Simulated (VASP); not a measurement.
VASP runs on Bi (a7) share one base input (PBE GGA, plane waves, VASP's PBE PAW potentials (set 64)) and change the settings named in each case.

**POSCAR**
```
Bi
1.0
  4.0729710000  -2.3418570000   0.0000000000
  4.0729710000   2.3418570000   0.0000000000
  2.8582590000   0.0000000000   3.8141740000
Bi
2
direct
  0.2340000000   0.2340000000   0.2340000000
  0.7717410000   0.7717410000   0.7660000000
```

### INCAR
```
SYSTEM = Bi
PREC = Accurate
ENCUT = 400
EDIFF = 1E-6
NELM = 100
ALGO = Normal
LREAL = .FALSE.
LASPH = .TRUE.
ISMEAR = 1
SIGMA = 0.1
GGA = PE
LMAXMIX = 4
LWAVE = .FALSE.
LCHARG = .FALSE.
ISIF = 2
```

**KPOINTS**
```
Regular mesh
0
gamma
 9 9 9
```

POTCAR, in this order: Bi_d (PBE.64 set). Program: vasp_std.

| change | pressure (GPa) | largest force (eV/Å) | electronic steps |
|---|---|---|---|
| base run | 0.58 | 0.382 | 11 |
| EDIFF = 1E-2 | 1.80 | 0.334 | 6 |
| EDIFF = 1E-3 | 0.26 | 0.389 | 8 |
| EDIFF = 1E-4 | 0.48 | 0.383 | 9 |
| EDIFF = 1E-5 | 0.60 | 0.382 | 10 |
| EDIFF = 1E-8 | 0.59 | 0.382 | 14 |
 Unless said otherwise, spin-orbit coupling is left out, though it shifts the bands of the heavy elements here.

Left out are runs that ran out of time, are held back, or changed the cell or the kind of run, fixed moments of cells without a moment, rows past the twelfth, gaps on odd meshes, pressures of charged cells and columns that move by less than the noise.

The crystal is a distorted form of Bi's A7 structure: the lattice is strained off its rhombohedral shape and one atom is displaced, which lowers the symmetry to C2/m. It was not relaxed, so the forces and pressures are those of this distorted cell, not of equilibrium bismuth.
